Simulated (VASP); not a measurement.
An input for the unnamed code (written as the equivalent of a VASP run, and not itself run):

Unnamed-code input:
```yaml
crystal:
  lattice:
    - [0.0000000, 3.1746180, 3.1746180]
    - [3.1746180, 0.0000000, 3.1746180]
    - [3.1746180, 3.1746180, 0.0000000]
  atoms:
    - { symbol: Mg, position: [0.2500000, 0.2500000, 0.2500000] }
    - { symbol: Mg, position: [0.7500000, 0.7500000, 0.7500000] }
    - { symbol: Ge, position: [0.0000000, 0.0000000, 1.0000000] }
kpoints:
  mp_grid: { grid: [8, 8, 8] }
hamiltonian:
  xc: r2scan
  pseudopotentials: { kind: paw }
scf:
  occupations: { method: methfessel_paxton, width: 0.1 }
  max_iter: 100
relax:
  max_steps: 60
  f_tol: 0.02
  cell: {}
output: { forces: true, stress: true, eigenvalues: true }
```

Translate this input to VASP (INCAR, KPOINTS, POSCAR, choice of POTCAR).

Several could match; the one computed here: 
**INCAR**
```
ALGO = Normal
EDIFF = 1E-6
EDIFFG = -0.02
ENCUT = 520
IBRION = 2
ISIF = 3
ISMEAR = 1
LASPH = .True.
LCHARG = .False.
LMAXMIX = 4
LMIXTAU = .True.
LREAL = .False.
LWAVE = .False.
METAGGA = R2SCAN
NELM = 100
NSW = 60
PREC = Accurate
SIGMA = 0.1
SYSTEM = Mg2Ge
```

File KPOINTS:
```
Automatic mesh
0
Gamma
8 8 8
0 0 0
```

File POSCAR:
```
Mg2Ge
1
   -0.0000000000     3.1746179982     3.1746179982
    3.1746179982     0.0000000000     3.1746179982
    3.1746179982     3.1746179982    -0.0000000000
Mg Ge
2 1
Direct
  0.2500000000   0.2500000000   0.2500000000
  0.7500000000   0.7500000000   0.7500000000
  0.0000000000   0.0000000000   1.0000000000
```

POTCAR, in this order: Mg Ge_d (PBE.64 set). Program: vasp_std.

What does not carry over: each code has its own PAW files, so the cut-off isn't converted (ENCUT is set for VASP's; basis.ecutwfc is left out, and the unnamed code then takes the one that its files recommend); the unnamed code stops its SCF on the density residual and VASP on the energy change (EDIFF).

The compound is Mg2Ge in the antifluorite structure. This run relaxes it. Symmetry was kept, so distortions that lower it aren't found. The start is the result of an earlier pass.
